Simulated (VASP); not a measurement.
Level of theory: r2SCAN meta-GGA, VASP's PBE PAW potentials (set 64) (plane waves; VASP).

VASP input:

INCAR:
```
EDIFFG  =  -0.01
PREC  =  Accurate
NSW  =  40
IBRION  =  2   # conjugate gradients
LCHARG  =  .FALSE.
LMIXTAU  =  .TRUE.
LMAXMIX  =  6   # l cut-off of mixed one-centre charges
ISMEAR  =  1   # Methfessel-Paxton
METAGGA  =  R2SCAN
ISIF  =  3
LWAVE  =  .FALSE.
EDIFF  =  1E-7
PSTRESS  =  10   # kbar
LASPH  =  .TRUE.
SYSTEM  =  HfB2
ALGO  =  Normal   # blocked Davidson
ENCUT  =  600   # plane-wave cut-off (eV)
SIGMA  =  0.1   # width (eV)
NELM  =  100   # most electronic steps
LREAL  =  .FALSE.   # projection in real space or not
```

File KPOINTS:
```
Automatic mesh
0
Gamma
10 10 8
0 0 0
```

POSCAR:
```
HfB2
1
    1.5640959786    -2.7090939330    -0.0000000000
    1.5640959786     2.7090939330     0.0000000000
    0.0000000000     0.0000000000     3.4777856180
Hf B
1 2
Direct
  0.0000000000   0.0000000000   0.0000000000
  0.3333330000   0.6666670000   0.5000000000
  0.6666670000   0.3333330000   0.5000000000
```

POTCAR, in this order: Hf_pv B (PBE.64 set). Program: vasp_std.

Unless said otherwise, spin-orbit coupling is left out, though it shifts the bands of the heavy elements here.

Task: Predict the energy per atom (σ→0), band gap (on the k-mesh).

Result: 
- energy per atom (σ→0, without the pressure-volume term that F and E0 in OSZICAR include) = -21.029 eV/atom
- band gap (on the k-mesh) = none (metal, semimetal or under 0.01 eV)

File OSZICAR:
```
...
DAV:  12    -0.630877127898E+02   -0.20439E-02   -0.16943E-03  2008   0.408E-01    0.144E-01
DAV:  13    -0.630885753724E+02   -0.86258E-03   -0.82835E-04  1924   0.307E-01    0.568E-02
DAV:  14    -0.630884450955E+02    0.13028E-03   -0.23285E-04  1908   0.181E-01    0.134E-01
DAV:  15    -0.630885421806E+02   -0.97085E-04   -0.30586E-05  1944   0.571E-02    0.766E-02
DAV:  16    -0.630885806114E+02   -0.38431E-04   -0.31990E-05  1956   0.577E-02    0.384E-03
DAV:  17    -0.630885810833E+02   -0.47195E-06   -0.16000E-06  2152   0.129E-02    0.258E-03
DAV:  18    -0.630885810865E+02   -0.31766E-08   -0.69419E-08  1164   0.269E-03
   1 F= -.62904627E+02 E0= -.62904454E+02  d E =-.629046E+02
```

The compound is HfB2 in the AlB2 type structure. It was relaxed first under an external pressure of 1 GPa.
